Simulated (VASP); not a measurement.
# Ca2As in VASP: a series of runs

The runs below take Ca2As through single point, molecular dynamics, with PBE.

Program: VASP 6.6.1. These are calculated values, not measurements. Logs are shortened: lines on timing, memory, paths and dates and some standing lists are left out, and cuts for length are marked.

### 1 Starting point

The cell holds a slab with vacuum, 6 atoms: a = 4.613 Å, b = 8.640 Å, c = 14.080 Å, α = 90.00°, β = 90.00°, γ = 72.16°.

The cell was built by a generator and needn't be a form met in nature.

### 2 Single point, PBE

INCAR reads:

```
PREC = Accurate
ENCUT = 520
EDIFF = 1E-6
ISMEAR = 0
SIGMA = 0.1
LREAL = F
LASPH = T
NELM = 100
ALGO = Fast
ISIF = 2
LWAVE = F
LCHARG = T
GGA = PE
LELF = T
LVHAR = T
NBANDS = 34
```

KPOINTS reads:

```
regular mesh
0
Gamma
  3 2 1
```

POSCAR reads:

```
Ca2As
1.0
   -4.6134310000      0.0000000000      0.0000000000
   -2.6462720000      8.2244530000      0.0000000000
    0.0000000000      0.0000000000    -14.0798720000
Ca As
4 2
Direct
    0.5646017583      0.8358712731      0.7095045324
    0.0311676320      0.9345748587      0.8471017350
    0.6829223719      0.6194846028      0.9259044400
    0.4111704982      0.2345115231      0.8081181420
    0.8820312185      0.2239153169      0.9641484667
    0.1734521061      0.6050510593      0.7391066481
```

Potentials or basis: VASP PAW PBE potentials, release 64 (Ca_sv, As).

On the command line:

```console
cat potpaw_PBE.64/Ca_sv/POTCAR potpaw_PBE.64/As/POTCAR > POTCAR
mpirun -np 1 vasp_std > vasp.out
```

OUTCAR:

```text
PREC = Accurate
   ENCUT = 520
   EDIFF = 1E-6
   ISMEAR = 0
   LREAL = F
   LASPH = T
   NELM = 100
   ISIF = 2
   GGA = PE

 ion  position               nearest neighbor table
   1  0.565  0.836  0.710-   6 2.93   2 3.04
   2  0.031  0.935  0.847-   5 2.90   1 3.04
   3  0.683  0.619  0.926-
   4  0.411  0.235  0.808-
   5  0.882  0.224  0.964-   2 2.90
   6  0.173  0.605  0.739-   1 2.93

  LATTYP: Found a simple monoclinic cell.
 ALAT       =     4.6134310000
 B/A-ratio  =     3.0519307648
 C/A-ratio  =     1.8330040882
 COS(beta)  =    -0.2326226512

  Lattice vectors:

 A1 = (  -4.6134310000,   0.0000000000,   0.0000000000)
 A2 = (   0.0000000000,   0.0000000000,  14.0798720000)
 A3 = (   1.9671590000,   8.2244530000,   0.0000000000)

Analysis of symmetry for initial positions (statically):
=====================================================================
 Subroutine PRICEL returns:
 Original cell was already a primitive cell.

 Routine SETGRP: Setting up the symmetry group for a
 simple monoclinic supercell.

 Subroutine GETGRP returns: Found  1 space group operations
 (whereof  1 operations were pure point group operations)
 out of a pool of  4 trial point group operations.

The static configuration has the point symmetry C_1 .

Analysis of symmetry for dynamics (positions and initial velocities):
=====================================================================
 Subroutine PRICEL returns:
 Original cell was already a primitive cell.

 Routine SETGRP: Setting up the symmetry group for a
 simple monoclinic supercell.

 Subroutine GETGRP returns: Found  1 space group operations
 (whereof  1 operations were pure point group operations)
 out of a pool of  4 trial point group operations.

The dynamic configuration has the point symmetry C_1 .

 Subroutine INISYM returns: Found  1 space group operations
 (whereof  1 operations are pure point group operations),
 and found     1 'primitive' translations

----------------------------------------------------------------------------------------

                                     Primitive cell

  volume of cell :     534.2318

  direct lattice vectors                    reciprocal lattice vectors
    -4.613431000  0.000000000  0.000000000    -0.216758417 -0.069743450  0.000000000
    -2.646272000  8.224453000  0.000000000     0.000000000  0.121588633  0.000000000
     0.000000000  0.000000000-14.079872000     0.000000000  0.000000000 -0.071023373

  length of vectors
[... 74 lines left out ...]
   NFREE  =      0    steps in history (QN), initial steepest desc. (CG)
   ISIF   =      2    stress and relaxation
   ISYM   =      2    0-nonsym 1-usesym 2-fastsym
   POTIM  = 0.5000    time-step for ionic-motion
   TEBEG  =    0.0;   TEEND  =   0.0 temperature during run
   PSTRESS=    0.0 pullay stress
   NELECT =      50.0000    total number of electrons
   NUPDOWN=      -1.0000    fix difference up-down
   EMIN   =  10.00;   EMAX   =-10.00  energy-range for DOS
   EFERMI =   0.00;   METHOD = LEGACY
   ISMEAR =     0;   SIGMA  =   0.10  broadening in eV -4-tet -1-fermi 0-gaus
   EFERMI_NEDOS =   21; number of points for ismear=-14 and -15
   IALGO  =     68    algorithm
   IMIX   =      4    mixing-type and parameters
     AMIX     =   0.40;   BMIX     =  1.00
     AMIX_MAG =   1.60;   BMIX_MAG =  1.00
  volume/ion in A,a.u.               =      89.04       600.86
  Fermi-wavevector in a.u.,A,eV,Ry     =   0.743284  1.404604  7.516830  0.552471
  Thomas-Fermi vector in A             =   1.838363
   LORBIT       =      0    0 simple, 1 ext, 2 COOP (PROOUT), +10 PAW based schemes
   GGA     = PE    functional components
   LHFCALC =     F    Hartree Fock is set to
   AEXX    =    0.0000 exact exchange contribution
   IVDW    =     0    specifies the selected vdW correction
   LEPSILON=     F    determine dielectric tensor
   LRPA    =     F    only Hartree local field effects (RPA)
 non-spin polarized calculation
 RMM-DIIS sequential band-by-band and
 Gauss-broadening in eV      SIGMA  =   0.10
  energy-cutoff  :      520.00
  volume of cell :      534.23
 maximum number of plane-waves:     14445
 NGX is ok and might be reduce to    36
   NGX = 17   NGY = 33   NGZ = 53

 number of electron      50.0000001 magnetization

 Free energy of the ion-electron system (eV)
  ---------------------------------------------------
  ext. energy  EPLUGINS =         0.00000000
  ---------------------------------------------------
  free energy    TOTEN  =       -17.02316998 eV

  energy without entropy =      -16.97527858  energy(sigma->0) =      -16.99922428

 E-fermi :  -1.1187     XC(G=0):  -4.0793

 val. band max:       -1.1249011288   @ k =   0.0000   0.0000   0.0000
 cond. band min:      -1.0858683278   @ k =   0.0000   0.5000   0.0000
 fundamental gap:      0.0390328010
 Fermi energy:        -1.1186503771

 k-point     1 :       0.0000    0.0000    0.0000
  band No.  band energies     occupation
      1     -43.8309      2.00000
      2     -43.0049      2.00000
      3     -42.6560      2.00000
      4     -42.4588      2.00000
      5     -24.8533      2.00000
      6     -24.8325      2.00000
[... 137 lines left out ...]
     33       1.0541      0.00000
     34       1.2876      0.00000

------------------------ aborting loop because EDIFF is reached ----------------------------------------

  FORCE on cell =-STRESS in cart. coord.  units (eV):
  Direction    XX          YY          ZZ          XY          YZ          ZX
  --------------------------------------------------------------------------------------
  -------------------------------------------------------------------------------------
  Total        0.4042461     -3.2233576     -1.7058287      1.6832268     -0.1109117     -0.0525246
  in kB        1.2123462     -9.6669464     -5.1158315      5.0480478     -0.3326274     -0.1575227
  external PRESSURE =      -4.5234773 kB  Pullay stress =       0.0000000 kB

 VOLUME and BASIS-vectors are now :
 -----------------------------------------------------------------------------
  energy-cutoff  :      520.00
  volume of cell :      534.23
      direct lattice vectors                 reciprocal lattice vectors
    -4.613431000  0.000000000  0.000000000    -0.216758417 -0.069743450  0.000000000
    -2.646272000  8.224453000  0.000000000     0.000000000  0.121588633  0.000000000
     0.000000000  0.000000000-14.079872000     0.000000000  0.000000000 -0.071023373

 POSITION                                       TOTAL-FORCE (eV/Angst)
 -----------------------------------------------------------------------------------
     -4.81669      6.87458     -9.98973        -0.062618     -1.582481      1.670284
     -2.61693      7.68637    -11.92708         0.184046      0.184808     -1.121203
     -4.78994      5.09492    -13.03662        -0.088765     -1.642124      0.578326
     -2.51749      1.92873    -11.37820         0.317261      1.608219     -0.836126
     -4.66173      1.84158    -13.57509        -0.103391      0.603006      1.054465
     -2.40134      4.97621    -10.40653        -0.246534      0.828571     -1.345747
 -----------------------------------------------------------------------------------
    total drift:                               -0.000046     -0.001701     -0.000342

  FREE ENERGIE OF THE ION-ELECTRON SYSTEM (eV)
  ---------------------------------------------------
  free  energy   TOTEN  =       -17.0231699795 eV

  energy  without entropy=      -16.9752785800  energy(sigma->0) =      -16.99922428
```

Run time: 4.4 min. Hardware: 1 thread of Intel Xeon Platinum 8488C (Sapphire Rapids), shared host; peak memory 0.55 GiB.

What came out:

```
Free energy            : -17.0232 eV
Largest force          : 2.302 eV/Å
Band gap on the k mesh : 0.04 eV, indirect (least direct gap 0.05 eV)
```

Forces on the atoms (eV/Å):
```
Ca  -0.063 -1.582  1.670
Ca   0.184  0.185 -1.121
Ca  -0.089 -1.642  0.578
Ca   0.317  1.608 -0.836
As  -0.103  0.603  1.054
As  -0.247  0.829 -1.346
```

Levels at points of the mesh, in eV from the valence-band top:
```
           k point  band 21  band 22  band 23  band 24  band 25  band 26  band 27  band 28  band 29  band 30
(0.00, 0.00, 0.00)    -1.70    -1.12    -0.90    -0.83     0.00     0.10     0.23     1.18     1.40     1.51
(0.00, 0.50, 0.00)    -1.16    -1.05    -0.92    -0.63    -0.02     0.04     0.33     1.18     1.45     1.51
```

Caveat: the k mesh is coarse (spacing up to 0.48 Å⁻¹), so the values aren't converged.

### 3 Single point, PBE

INCAR reads:

```
SYSTEM = Ca2As
PREC = Accurate
ENCUT = 520
EDIFF = 1E-6
ISMEAR = 0
SIGMA = 0.1
LREAL = .False.
LASPH = .True.
NELM = 100
ALGO = Normal
ISIF = 2
LWAVE = .False.
LCHARG = .False.
GGA = PE
NBANDS = 34
```

KPOINTS reads:

```
Automatic mesh
0
Gamma
  3 2 1
  0 0 0
```

POSCAR reads:

```
Ca2As
1.0
   -4.6134310000      0.0000000000      0.0000000000
   -2.6462720000      8.2244530000      0.0000000000
    0.0000000000      0.0000000000    -14.0798720000
Ca As
4 2
Direct
    0.5764163412      0.8138513285      0.6915163007
    0.0469019124      0.9332446790      0.8516638504
    0.6840586234      0.5823712531      0.9271012549
    0.4012563501      0.2680130825      0.8172966345
    0.8762404906      0.2217504313      0.9595603568
    0.1692015508      0.6216387886      0.7453268041
```

Potentials or basis: VASP PAW PBE potentials, release 64 (Ca_sv, As).

On the command line:

```console
cat potpaw_PBE.64/Ca_sv/POTCAR potpaw_PBE.64/As/POTCAR > POTCAR
mpirun -np 1 vasp_std > vasp.out
```

OUTCAR:

```text
SYSTEM = Ca2As
   PREC = Accurate
   ENCUT = 520
   EDIFF = 1E-6
   ISMEAR = 0
   LREAL = .False.
   LASPH = .True.
   NELM = 100
   ISIF = 2
   GGA = PE

 ion  position               nearest neighbor table
   1  0.576  0.814  0.692-   6 2.83   6 2.96
   2  0.047  0.933  0.852-   5 2.82   6 2.98
   3  0.684  0.582  0.927-   5 3.00
   4  0.401  0.268  0.817-   5 2.90
   5  0.876  0.222  0.960-   2 2.82   4 2.90   3 3.00
   6  0.169  0.622  0.745-   1 2.83   1 2.96   2 2.98

  LATTYP: Found a simple monoclinic cell.
 ALAT       =     4.6134310000
 B/A-ratio  =     3.0519307648
 C/A-ratio  =     1.8330040882
 COS(beta)  =    -0.2326226512

  Lattice vectors:

 A1 = (  -4.6134310000,   0.0000000000,   0.0000000000)
 A2 = (   0.0000000000,   0.0000000000,  14.0798720000)
 A3 = (   1.9671590000,   8.2244530000,   0.0000000000)

Analysis of symmetry for initial positions (statically):
=====================================================================
 Subroutine PRICEL returns:
 Original cell was already a primitive cell.

 Routine SETGRP: Setting up the symmetry group for a
 simple monoclinic supercell.

 Subroutine GETGRP returns: Found  1 space group operations
 (whereof  1 operations were pure point group operations)
 out of a pool of  4 trial point group operations.

The static configuration has the point symmetry C_1 .

Analysis of symmetry for dynamics (positions and initial velocities):
=====================================================================
 Subroutine PRICEL returns:
 Original cell was already a primitive cell.

 Routine SETGRP: Setting up the symmetry group for a
 simple monoclinic supercell.

 Subroutine GETGRP returns: Found  1 space group operations
 (whereof  1 operations were pure point group operations)
 out of a pool of  4 trial point group operations.

The dynamic configuration has the point symmetry C_1 .

 Subroutine INISYM returns: Found  1 space group operations
 (whereof  1 operations are pure point group operations),
 and found     1 'primitive' translations

----------------------------------------------------------------------------------------

                                     Primitive cell

  volume of cell :     534.2318

  direct lattice vectors                    reciprocal lattice vectors
    -4.613431000  0.000000000  0.000000000    -0.216758417 -0.069743450  0.000000000
    -2.646272000  8.224453000  0.000000000     0.000000000  0.121588633  0.000000000
     0.000000000  0.000000000-14.079872000     0.000000000  0.000000000 -0.071023373

  length of vectors
     4.613431000  8.639698065 14.079872000     0.227702350  0.121588633  0.071023373

  position of ions in fractional coordinates (direct lattice)
     0.576416341  0.813851329  0.691516301
     0.046901912  0.933244679  0.851663850
     0.684058623  0.582371253  0.927101255
     0.401256350  0.268013082  0.817296635
     0.876240491  0.221750431  0.959560357
     0.169201551  0.621638789  0.745326804

  ion indices of the primitive-cell ions
   primitive index   ion index
                 1           1
                 2           2
                 3           3
                 4           4
                 5           5
                 6           6

[... 24 lines left out ...]
 Found      4 irreducible k-points:

 Following reciprocal coordinates:
            Coordinates               Weight
  0.000000  0.000000  0.000000      1.000000
  0.333333 -0.000000  0.000000      2.000000
  0.000000  0.500000  0.000000      1.000000
  0.333333  0.500000  0.000000      2.000000
   k-points           NKPTS =      4   k-points in BZ     NKDIM =      4   number of bands    NBANDS=     34
   number of dos      NEDOS =    301   number of ions     NIONS =      6
   total plane-waves  NPLWV = 248832
   dimension x,y,z NGX =    36 NGY =   64 NGZ =  108
   dimension x,y,z NGXF=    72 NGYF=  128 NGZF=  216
   ions per type =               4   2
   NGX,Y,Z   is equivalent  to a cutoff of  12.97, 12.31, 12.75 a.u.
   NGXF,Y,Z  is equivalent  to a cutoff of  25.95, 24.63, 25.50 a.u.
 SYSTEM =  Ca2As
   PREC   = accura    normal or accurate (medium, high low for compatibility)
   ISTART =      0    job   : 0-new  1-cont  2-samecut
   ICHARG =      2    charge: 1-file 2-atom 10-const
   ISPIN  =      1    spin polarized calculation?
   LNONCOLLINEAR =      F non collinear calculations
   LSORBIT =      F    spin-orbit coupling
   LASPH  =      T    aspherical Exc in radial PAW
   ENCUT  =  520.0 eV  38.22 Ry    6.18 a.u.   8.58 16.06 26.18*2*pi/ulx,y,z
   NELM   =    100;   NELMIN=  2; NELMDL= -5     # of ELM steps
   EDIFF  = 0.1E-05   stopping-criterion for ELM
   LREAL  =      F    real-space projection
   EDIFFG = 0.1E-04   stopping-criterion for IOM
   NSW    =      0    number of steps for IOM
   IBRION =     -1    ionic relax: 0-MD 1-quasi-New 2-CG
   NFREE  =      0    steps in history (QN), initial steepest desc. (CG)
   ISIF   =      2    stress and relaxation
   ISYM   =      2    0-nonsym 1-usesym 2-fastsym
   POTIM  = 0.5000    time-step for ionic-motion
   TEBEG  =    0.0;   TEEND  =   0.0 temperature during run
   PSTRESS=    0.0 pullay stress
   NELECT =      50.0000    total number of electrons
   NUPDOWN=      -1.0000    fix difference up-down
   EMIN   =  10.00;   EMAX   =-10.00  energy-range for DOS
   EFERMI =   0.00;   METHOD = LEGACY
   ISMEAR =     0;   SIGMA  =   0.10  broadening in eV -4-tet -1-fermi 0-gaus
   EFERMI_NEDOS =   21; number of points for ismear=-14 and -15
   IALGO  =     38    algorithm
   IMIX   =      4    mixing-type and parameters
     AMIX     =   0.40;   BMIX     =  1.00
     AMIX_MAG =   1.60;   BMIX_MAG =  1.00
  volume/ion in A,a.u.               =      89.04       600.86
  Fermi-wavevector in a.u.,A,eV,Ry     =   0.743284  1.404604  7.516830  0.552471
  Thomas-Fermi vector in A             =   1.838363
   LORBIT       =      0    0 simple, 1 ext, 2 COOP (PROOUT), +10 PAW based schemes
   GGA     = PE    functional components
   LHFCALC =     F    Hartree Fock is set to
   AEXX    =    0.0000 exact exchange contribution
   IVDW    =     0    specifies the selected vdW correction
   LEPSILON=     F    determine dielectric tensor
   LRPA    =     F    only Hartree local field effects (RPA)
 non-spin polarized calculation
 Gauss-broadening in eV      SIGMA  =   0.10
  energy-cutoff  :      520.00
  volume of cell :      534.23
 maximum number of plane-waves:     14445
 NGX is ok and might be reduce to    36
   NGX = 17   NGY = 33   NGZ = 53

 number of electron      49.9999996 magnetization

 Free energy of the ion-electron system (eV)
  ---------------------------------------------------
  ext. energy  EPLUGINS =         0.00000000
  ---------------------------------------------------
  free energy    TOTEN  =       -18.47654980 eV

  energy without entropy =      -18.47021951  energy(sigma->0) =      -18.47338465

 E-fermi :  -0.8911     XC(G=0):  -4.0910

 val. band max:       -1.0247069060   @ k =   0.0000   0.0000   0.0000
 cond. band min:      -0.7558757365   @ k =   0.0000   0.0000   0.0000
 fundamental gap:      0.2688311695
 Fermi energy:        -0.8911376762

 k-point     1 :       0.0000    0.0000    0.0000
  band No.  band energies     occupation
      1     -43.4909      2.00000
      2     -43.0062      2.00000
      3     -42.3250      2.00000
      4     -42.2419      2.00000
      5     -24.5404      2.00000
      6     -24.5105      2.00000
[... 137 lines left out ...]
     33       1.0857      0.00000
     34       1.2937      0.00000

------------------------ aborting loop because EDIFF is reached ----------------------------------------

  FORCE on cell =-STRESS in cart. coord.  units (eV):
  Direction    XX          YY          ZZ          XY          YZ          ZX
  --------------------------------------------------------------------------------------
  -------------------------------------------------------------------------------------
  Total        0.6088986     -2.3507207     -2.2945775      1.6442029     -1.6472511      0.3309108
  in kB        1.8261051     -7.0498822     -6.8815071      4.9310141     -4.9401557      0.9924114
  external PRESSURE =      -4.0350947 kB  Pullay stress =       0.0000000 kB

 VOLUME and BASIS-vectors are now :
 -----------------------------------------------------------------------------
  energy-cutoff  :      520.00
  volume of cell :      534.23
      direct lattice vectors                 reciprocal lattice vectors
    -4.613431000  0.000000000  0.000000000    -0.216758417 -0.069743450  0.000000000
    -2.646272000  8.224453000  0.000000000     0.000000000  0.121588633  0.000000000
     0.000000000  0.000000000-14.079872000     0.000000000  0.000000000 -0.071023373

 POSITION                                       TOTAL-FORCE (eV/Angst)
 -----------------------------------------------------------------------------------
     -4.81293      6.69348     -9.73646        -0.044192     -0.675449      0.620781
     -2.68600      7.67543    -11.99132         0.289456      0.350767     -0.561831
     -4.69697      4.78968    -13.05347        -0.166737     -1.023013      0.535889
     -2.56040      2.20426    -11.50743         0.539168      0.276646     -0.443120
     -4.62929      1.82378    -13.51049        -0.304030      0.972186      0.862520
     -2.42563      5.11264    -10.49411        -0.313665      0.098863     -1.014239
 -----------------------------------------------------------------------------------
    total drift:                                0.000151     -0.000313     -0.000326

  FREE ENERGIE OF THE ION-ELECTRON SYSTEM (eV)
  ---------------------------------------------------
  free  energy   TOTEN  =       -18.4765497999 eV

  energy  without entropy=      -18.4702195074  energy(sigma->0) =      -18.47338465
```

Wall time 2.7 min (1 thread of Intel Xeon Platinum 8488C (Sapphire Rapids), shared host); peak memory 0.55 GiB.

What came out:

```yaml
Free_energy: -18.4765 eV
Largest_force: 1.335 eV/Å
Band_gap_on_the_k_mesh: 0.27 eV, direct
```

Forces in eV/Å, atoms in the order of the input:
```
Ca  -0.044 -0.675  0.621
Ca   0.289  0.351 -0.562
Ca  -0.167 -1.023  0.536
Ca   0.539  0.277 -0.443
As  -0.304  0.972  0.863
As  -0.314  0.099 -1.014
```

Levels at points of the mesh, in eV from the valence-band top:
| k point | band 21 | band 22 | band 23 | band 24 | band 25 | band 26 | band 27 | band 28 | band 29 | band 30 |
| --- | --- | --- | --- | --- | --- | --- | --- | --- | --- | --- |
| (0.00, 0.00, 0.00) | -1.58 | -1.26 | -1.21 | -0.70 | 0.00 | 0.27 | 0.42 | 1.16 | 1.47 | 1.74 |
| (0.00, 0.50, 0.00) | -1.25 | -1.23 | -1.01 | -0.52 | -0.01 | 0.30 | 0.36 | 1.08 | 1.48 | 1.80 |

Caveat: the k mesh is coarse (spacing up to 0.48 Å⁻¹), so the values aren't converged. As with any semilocal functional, this PBE gap is likely too small.

(Part 1 of 2 ends here.)
